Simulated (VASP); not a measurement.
Given:

```
NSi62
1.0
   10.93707     0.00000     0.00000
    0.00000    10.93707     0.00000
    0.00000     0.00000    10.93707
Si N
62 1
Direct
  0.50000   0.00000   0.00000
  0.62500   0.12500   0.12500
  0.75000   0.25000   0.00000
  0.87500   0.37500   0.12500
  0.75000   0.00000   0.25000
  0.87500   0.12500   0.37500
  0.00000   0.00000   0.00000
  0.12500   0.12500   0.12500
  0.25000   0.25000   0.00000
  0.37500   0.37500   0.12500
  0.50000   0.50000   0.00000
  0.62500   0.62500   0.12500
  0.75000   0.75000   0.00000
  0.87500   0.87500   0.12500
  0.25000   0.00000   0.25000
  0.37500   0.12500   0.37500
  0.49706   0.25222   0.24929
  0.74932   0.50124   0.25021
  0.87500   0.62500   0.37500
  0.50000   0.00000   0.50000
  0.62500   0.12500   0.62500
  0.74824   0.25085   0.49756
  0.87500   0.37500   0.62500
  0.75000   0.00000   0.75000
  0.87500   0.12500   0.87500
  0.00000   0.50000   0.00000
  0.12500   0.62500   0.12500
  0.25000   0.75000   0.00000
  0.37500   0.87500   0.12500
  0.00000   0.25000   0.25000
  0.12500   0.37500   0.37500
  0.25000   0.50000   0.25000
  0.37500   0.62500   0.37500
  0.50000   0.75000   0.25000
  0.62500   0.87500   0.37500
  0.00000   0.00000   0.50000
  0.12500   0.12500   0.62500
  0.25000   0.25000   0.50000
  0.37500   0.37500   0.62500
  0.62500   0.62500   0.62500
  0.75000   0.75000   0.50000
  0.87500   0.87500   0.62500
  0.25000   0.00000   0.75000
  0.37500   0.12500   0.87500
  0.50000   0.25000   0.75000
  0.62500   0.37500   0.87500
  0.75000   0.50000   0.75000
  0.87500   0.62500   0.87500
  0.00000   0.75000   0.25000
  0.12500   0.87500   0.37500
  0.00000   0.50000   0.50000
  0.12500   0.62500   0.62500
  0.25000   0.75000   0.50000
  0.37500   0.87500   0.62500
  0.00000   0.25000   0.75000
  0.12500   0.37500   0.87500
  0.25000   0.50000   0.75000
  0.37500   0.62500   0.87500
  0.50000   0.75000   0.75000
  0.62500   0.87500   0.87500
  0.00000   0.75000   0.75000
  0.12500   0.87500   0.87500
  0.49752   0.50147   0.49662
```
Cell charge -1.

The numbers are results of PBE GGA, VASP's PBE PAW potentials (set 64) (plane waves; VASP), not measurements. Settings: PREC = Normal, LREAL = Auto, ISYM = 0, NELECT = 254.0, EDIFF = 1E-5, 400 eV cut-off, 1×1×1 Γ-centred mesh, Gaussian smearing of 0.050 eV, potentials Si N.

The cell is charged, with a uniform compensating background. The supercell is sampled at Γ alone, which is coarse: total energies, pressure and levels can be off, energies of defects by several tenths of an eV.

Q: The ions are relaxed. What does this cell relax into?

A: 
```
NSi62
1.0
   10.93707     0.00000     0.00000
    0.00000    10.93707     0.00000
    0.00000     0.00000    10.93707
Si N
62 1
Direct
  0.49889   0.99899   0.99907
  0.62903   0.12306   0.12307
  0.75166   0.24844   0.99605
  0.87707   0.37103   0.12298
  0.75182   0.99601   0.24825
  0.87726   0.12279   0.37099
  0.00041   0.99961   0.99943
  0.12933   0.12380   0.12352
  0.25367   0.25092   0.99921
  0.37969   0.37556   0.13062
  0.50009   0.49992   0.00081
  0.62455   0.61981   0.13096
  0.74899   0.74622   0.99956
  0.87614   0.87081   0.12358
  0.25370   0.99959   0.25073
  0.37949   0.13054   0.37548
  0.50999   0.24902   0.24943
  0.75080   0.48874   0.24995
  0.86924   0.62013   0.37546
  0.49993   0.00076   0.49990
  0.62463   0.13150   0.61883
  0.74984   0.25046   0.48602
  0.86859   0.37543   0.61898
  0.74889   0.00038   0.74570
  0.87607   0.12387   0.87076
  0.00123   0.50104   0.99898
  0.13024   0.62174   0.13135
  0.24949   0.75051   0.00387
  0.37827   0.86974   0.13131
  0.00409   0.24812   0.24812
  0.12612   0.37519   0.37496
  0.26080   0.50114   0.26226
  0.38889   0.61111   0.40509
  0.49881   0.73904   0.26229
  0.62468   0.87390   0.37491
  0.00138   0.99872   0.50079
  0.12992   0.13141   0.62163
  0.26042   0.26217   0.50071
  0.38851   0.40473   0.61147
  0.59548   0.61164   0.61164
  0.73786   0.73966   0.50056
  0.86867   0.87019   0.62157
  0.24947   0.00426   0.75044
  0.37843   0.13128   0.86987
  0.49921   0.26227   0.73905
  0.62480   0.37511   0.87384
  0.73781   0.50065   0.73927
  0.86876   0.62159   0.87004
  0.00010   0.74615   0.25076
  0.12680   0.87297   0.37555
  0.99932   0.50012   0.49992
  0.12290   0.62742   0.62717
  0.25150   0.74850   0.50152
  0.37260   0.87718   0.62708
  0.99952   0.25109   0.74565
  0.12630   0.37599   0.87283
  0.25128   0.50199   0.74855
  0.37282   0.62712   0.87717
  0.49786   0.74881   0.74864
  0.62382   0.87369   0.87310
  0.99565   0.75051   0.75040
  0.12450   0.87540   0.87511
  0.46904   0.53127   0.53189
```
Cell charge -1.

Q: How much energy does the relaxation gain?

A: The energy (σ→0) changes by -44.3 meV/atom, in 24 ionic steps.

The cell is a supercell with a defect, built from Si (diamond): N_Si-vac_Si, charge -1. The run is not spin-polarised, so no state with unpaired spins was tried.
